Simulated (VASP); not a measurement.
```yaml
crystal:
  lattice:
    - [3.51857, 0.00000, 0.00000]
    - [0.00000, 3.51857, 0.00000]
    - [0.00000, 0.00000, 3.51857]
  atoms:
    - { symbol: Al, position: [0.00000, 0.00000, 0.00000] }
    - { symbol: Ni, position: [0.00000, 0.50000, 0.50000], spin: 0.2 }
    - { symbol: Ni, position: [0.50000, 0.00000, 0.50000], spin: 0.2 }
    - { symbol: Ni, position: [0.50000, 0.50000, 0.00000], spin: 0.2 }
```

Method: PBEsol GGA, VASP's PBE PAW potentials (set 64) (plane waves; VASP). Numerical set-up: 480 eV cut-off, 12×12×12 Γ-centred mesh, first-order Methfessel-Paxton smearing of 0.10 eV, potentials Al Ni.

Stress in GPa, positive for a compressed cell; the cube axes lie along x, y and z, and the ions stay on their sites.

```json
[
 {"strain": "none", "σxx": "0.15", "σyy": "0.15", "σzz": "0.15"},
 {"strain": "εzz = +0.5 %", "σxx": "-0.66", "σyy": "-0.66", "σzz": "-1.20"},
 {"strain": "εzz = -0.5 %", "σxx": "1.01", "σyy": "1.01", "σzz": "1.54"},
 {"strain": "εzz = +1.0 %", "σxx": "-1.44", "σyy": "-1.44", "σzz": "-2.50"},
 {"strain": "εzz = -1.0 %", "σxx": "1.90", "σyy": "1.90", "σzz": "2.94"},
 {"strain": "εzz = +1.5 %", "σxx": "-2.23", "σyy": "-2.23", "σzz": "-3.80"},
 {"strain": "εzz = -1.5 %", "σxx": "2.83", "σyy": "2.83", "σzz": "4.35"},
 {"strain": "εzz = +2.0 %", "σxx": "-2.94", "σyy": "-2.94", "σzz": "-5.03"},
 {"strain": "εzz = -2.0 %", "σxx": "3.81", "σyy": "3.81", "σzz": "5.78"}
]
```

Q: Fit C11 and C12 to these rows, and predict the stress for εzz = -2.5 %.

A: Least squares on Δσ_i = −C11 ε_i − C12 (ε_j + ε_k) over all components shown gives C11 = 271 GPa and C12 = 168 GPa, and so σxx, σyy, σzz = 4.36, 4.36, 6.93 GPa. The run gave 4.81, 4.81, 7.22 GPa; the difference holds the non-linear terms and numerical noise.

Left out are shears, moved atoms, failed runs and, from the fit, strains over 2.5 %.

The compound is Ni3Al in the L1_2 structure. The spin order is the one that the start imposed; others were not tried in this run.
